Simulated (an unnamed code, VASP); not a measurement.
# Cross-check of Ti between VASP and the unnamed code, part 2 of 2

One calculation is typed for both programs; each brings its own data sets. How far apart do they land? The cell is taken from a series of runs on this material, whose earlier steps may have relaxed, scaled, displaced or heated it; both programs get it as it stands.

VASP 6.6.1 and the unnamed code.

So far. Step 5 (unnamed code: single point, PBEsol, pair 2): The run ends at a pressure of 0.55 GPa, with forces up to 0.023 eV/Å. Step 6 (VASP: single point, PBEsol, pair 2): The run ends at a pressure of 0.30 GPa, with forces up to 0.021 eV/Å.

## (8) the unnamed code: single point, PBEsol, pair 3

Level of this step: the unnamed code beside VASP: Kohn-Sham DFT, plane waves, PBEsol (unnamed code).

With cell and atoms fixed, the geometry can't cause a difference; cores, projectors, grids and the points listed under the comparison can.

The cell is taken from a series of runs on this material, whose earlier steps may have relaxed, scaled, displaced or heated it; both programs get it as it stands.

Input file input.yaml:

```yaml
crystal:
  lattice:
    - [0.0, 3.208603651, 3.208603651]
    - [3.208603651, 0.0, 3.208603651]
    - [3.208603651, 3.208603651, 0.0]
  atoms:
    - { symbol: Ti, position: [0.0, 0.0, 0.0] }
    - { symbol: Ti, position: [0.2157171742, 0.2842828258, 0.2842828258] }
    - { symbol: Ti, position: [0.5, 0.5, 0.5] }
    - { symbol: Ti, position: [0.7842828258, 0.7157171742, 0.7157171742] }
kpoints:
  mp_grid: { grid: [12, 12, 12] }
hamiltonian:
  xc: pbesol
  pseudopotentials: { kind: paw, paw: { folder: soft_1 }, xc_functional: pbe }
scf:
  occupations: { method: methfessel_paxton, width: 0.2 }
output:
  forces: true
  stress: true
  eigenvalues: true
```

Command:

```sh
$ dft run input.yaml --threads 4 --pin off --max-ram 16384MiB --backend cpu --events-out ev --progress --plain --runs-dir out
```

Numbers of over 12 decimals in the logs are rounded to 6 here.

Log:

```text
[...]
Crystal: 4 atoms, lattice volume = 66.066 Å³
Basis set: ecut = 420 eV, 1243 PW (Γ), exchange–correlation on 64×64×64 points (8 copies of the dense FFT grid, shifted against one another)
Bands: 29, of which v1, the nominal top of the filled ones, is band 24 counted from 1 (23 counted from 0)
Symmetry: 16 space group operations
[...]
k-points: 163 of 1728
[...]
k-point 0: bands = [... 20 lower, 13.0085, 13.0607, 13.0607, 13.1111, 13.1937, 14.4786, 14.8514, 14.8514, ... 1 higher]
  k-point 1: bands = [... 20 lower, 12.9697, 13.0173, 13.1122, 13.1576, 13.2039, 14.4992, 14.8173, 14.9056, ... 1 higher]
  k-point 2: bands = [... 20 lower, 12.9434, 12.9441, 13.0422, 13.1714, 13.2471, 14.4775, 14.7118, 15.1158, ... 1 higher]
  k-point 162: bands = [... 20 lower, 13.0691, 13.0691, 13.5200, 13.6560, 13.7489, 14.1792, 14.3510, 14.3510, ... 1 higher]
[key lines of the parts left out:]
SCF converged after 8 iterations
Free energy (F): -9895.157784 eV
Fermi energy:    13.654824 eV
P = ⅓ Tr σ = 1.2262 GPa (12.262 kbar)
```

Run time: 4.8 s. Hardware: 4 threads of Arm Neoverse V1, shared host; peak memory 0.52 GiB.

The run ends at a pressure of 1.23 GPa, with forces up to 0.62 eV/Å.

## (9) VASP: single point, PBEsol, pair 3

The same cell, functional, mesh and smearing now go to VASP, with its own data sets.

Input file INCAR:

```
SYSTEM = Ti
PREC = Accurate
ENCUT = 500
EDIFF = 1E-06
NELM = 120
ISMEAR = 1
SIGMA = 0.2
LREAL = .FALSE.
ALGO = Normal
GGA = PS
NBANDS = 30
LASPH = .TRUE.
LORBIT = 11
LWAVE = .FALSE.
LCHARG = .FALSE.
ISIF = 2
GGA_COMPAT = .FALSE.
KPAR = 2
```

Input file POSCAR:

```
Ti
1.0
    0.0000000000      3.2086036510      3.2086036510
    3.2086036510      0.0000000000      3.2086036510
    3.2086036510      3.2086036510      0.0000000000
Ti
4
Direct
    0.0000000000      0.0000000000      0.0000000000
    0.2157171742      0.2842828258      0.2842828258
    0.5000000000      0.5000000000      0.5000000000
    0.7842828258      0.7157171742      0.7157171742
```

Input file KPOINTS:

```
Automatic mesh
0
Gamma
12 12 12
0 0 0
```

The projector-augmented-wave data sets are Ti_sv (PBE family, release 64).

Command:

```sh
$ mpirun -np 2 vasp_std
```

Log:

```text
[... set-up lines as in an earlier step ...]
 entering main loop
       N       E                     dE             d eps       ncg     rms          rms(c)
DAV:   1     0.607223000615E+03    0.60722E+03   -0.23966E+04  9780   0.196E+03
DAV:   2     0.396928689180E+02   -0.56753E+03   -0.55605E+03  9816   0.578E+02
DAV:   3    -0.297877429262E+02   -0.69481E+02   -0.66371E+02 16724   0.173E+02
DAV:   4    -0.366970468497E+02   -0.69093E+01   -0.68119E+01 14580   0.505E+01
[...]
DAV:  13    -0.329149391103E+02    0.23356E-04   -0.17280E-04 13818   0.112E-01    0.136E-02
DAV:  14    -0.329149354734E+02    0.36369E-05   -0.17639E-05 13132   0.541E-02    0.393E-03
DAV:  15    -0.329149353748E+02    0.98519E-07   -0.11291E-06  7472   0.125E-02
   1 F= -.32914935E+02 E0= -.32917895E+02  d E =0.888006E-02
```

Hardware: 2 MPI ranks of Intel Xeon Platinum 8259CL at 2.50GHz (Skylake/Cascade Lake), shared host.

Parts of OUTCAR (step 9):

```text
  Total        0.3944515      0.3915655      0.3915655      0.0000000     -0.0000000     -0.0000000
  in kB        9.5659036      9.4959142      9.4959142      0.0000000     -0.0000000     -0.0000000
  external PRESSURE =       9.5192440 kB  Pullay stress =       0.0000000 kB

 POSITION                                       TOTAL-FORCE (eV/Angst)
 -----------------------------------------------------------------------------------
      0.00000      0.00000      0.00000         0.000000      0.000000     -0.000000
      1.82430      1.60430      1.60430        -0.615639      0.000000     -0.000000
      3.20860      3.20860      3.20860         0.000000      0.000000      0.000000
      4.59291      4.81291      4.81291         0.615639      0.000000     -0.000000
 -----------------------------------------------------------------------------------
    total drift:                               -0.000000     -0.000000      0.000000

  FREE ENERGIE OF THE ION-ELECTRON SYSTEM (eV)
  ---------------------------------------------------
  free  energy   TOTEN  =       -32.9149353748 eV

  energy  without entropy=      -32.9238154341  energy(sigma->0) =      -32.91789539

[... 2 parts as in an earlier step ...]

[... 1 further part left out ...]
[key lines of the parts left out:]
E-fermi :   8.4413
```

The run ends at a pressure of 0.95 GPa, with forces up to 0.62 eV/Å.

## (10) Differences

The two programs side by side:

| quantity | unnamed code | VASP | difference |
| --- | --- | --- | --- |
| pressure (GPa) | 1.23 | 0.95 | +0.27 |

Forces (eV/Å; atoms numbered as in POSCAR):

| atom | unnamed code x, y, z | VASP x, y, z |
| --- | --- | --- |
| Ti1 | 0.000, 0.000, 0.000 | 0.000, 0.000, 0.000 |
| Ti2 | -0.620, 0.000, 0.000 | -0.616, 0.000, 0.000 |
| Ti3 | 0.000, 0.000, 0.000 | 0.000, 0.000, 0.000 |
| Ti4 | 0.620, 0.000, 0.000 | 0.616, 0.000, 0.000 |

The forces differ by 1.9 meV/Å r.m.s., which is 0.8 % of the r.m.s. force of 0.251 eV/Å (both taken over all components).

## (11) Results

```json
{"r.m.s. force difference (single point, PBEsol, pair 1)": "0.38 meV/Å", "difference in pressure (single point, PBEsol, pair 2)": "0.26 GPa", "r.m.s. force difference (single point, PBEsol, pair 3)": "0.77 % of the r.m.s. force"}
```

**Reading.** The difference in pressure is 0.26 GPa (single point, PBEsol, pair 2), within the 1 GPa picked in this series as the mark of a large difference. Such differences can come from data sets, numerical settings and the points named under the comparisons, not from the functional's error against experiment.

[Lines on the potential files, build, host, timing and source positions are cut from VASP's logs without a mark.]

[Logs are printed without paths, hosts, clocks, repeated set-up lines and the standing remarks that a program may print on its own settings, such as how far it seeks lower states.]

[Hosts, paths, dates, database ids (printed as entryN), source tags and the programs' standing remarks are cut or masked in the printed files.]

[VASP runs that did not converge can be left out without a line of their own.]
